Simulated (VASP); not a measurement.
OSZICAR of a VASP run on Te2Pt:

### OSZICAR
```
       N       E                     dE             d eps       ncg     rms          rms(c)
DAV:   1     0.113109128264E+03    0.11311E+03   -0.57216E+03   150   0.705E+02
DAV:   2    -0.327216190735E+01   -0.11638E+03   -0.11299E+03   213   0.158E+02
DAV:   3    -0.133342461705E+02   -0.10062E+02   -0.99395E+01   192   0.546E+01
DAV:   4    -0.135726122142E+02   -0.23837E+00   -0.23798E+00   239   0.923E+00
DAV:   5    -0.135745135153E+02   -0.19013E-02   -0.19013E-02   216   0.828E-01    0.101E+01
DAV:   6    -0.132622200808E+02    0.31229E+00   -0.28420E+00   150   0.162E+01    0.662E+00
DAV:   7    -0.131132249710E+02    0.14900E+00   -0.96979E-01   178   0.104E+01    0.290E+00
DAV:   8    -0.130656148294E+02    0.47610E-01   -0.10824E-01   206   0.315E+00    0.878E-01
DAV:   9    -0.130638455263E+02    0.17693E-02   -0.26423E-02   206   0.143E+00    0.332E-01
DAV:  10    -0.130636236312E+02    0.22190E-03   -0.29351E-03   199   0.474E-01    0.115E-01
DAV:  11    -0.130635990270E+02    0.24604E-04   -0.13998E-04   206   0.722E-02    0.747E-02
DAV:  12    -0.130635854924E+02    0.13535E-04   -0.27184E-05   178   0.294E-02    0.324E-02
DAV:  13    -0.130635886689E+02   -0.31765E-05   -0.57382E-05   178   0.339E-02    0.162E-02
DAV:  14    -0.130636078791E+02   -0.19210E-04   -0.53559E-06   178   0.143E-02    0.886E-03
DAV:  15    -0.130636359393E+02   -0.28060E-04   -0.12399E-05   185   0.187E-02    0.836E-03
DAV:  16    -0.130636479052E+02   -0.11966E-04   -0.44219E-06   175   0.113E-02    0.335E-03
DAV:  17    -0.130636730150E+02   -0.25110E-04   -0.17681E-06   131   0.936E-03    0.414E-03
DAV:  18    -0.130636882040E+02   -0.15189E-04   -0.39846E-07   131   0.375E-03    0.218E-03
DAV:  19    -0.130636940395E+02   -0.58355E-05   -0.18485E-07   131   0.299E-03    0.916E-04
DAV:  20    -0.130636965519E+02   -0.25124E-05   -0.97508E-08   131   0.109E-03    0.404E-04
DAV:  21    -0.130636968237E+02   -0.27181E-06   -0.86983E-09   152   0.372E-04
   1 F= -.13063697E+02 E0= -.13056546E+02  d E =-.143014E-01
```

**Question.** Which electronic solver shows in the log?

**Answer.** It is blocked Davidson (ALGO = Normal, or the opening steps of other solvers). The INCAR had ALGO = Normal.

**Question.** Can the final energy be trusted as converged?

**Answer.** Self-consistency was reached. It stopped with EDIFF = 1E-6, NELM = 100 (PBE GGA, plane waves, VASP's PBE PAW potentials (set 64)).  The cell holds a wide vacuum, so values per volume refer to the whole cell.

The cell is a sheet with vacuum, built from a generated structure.
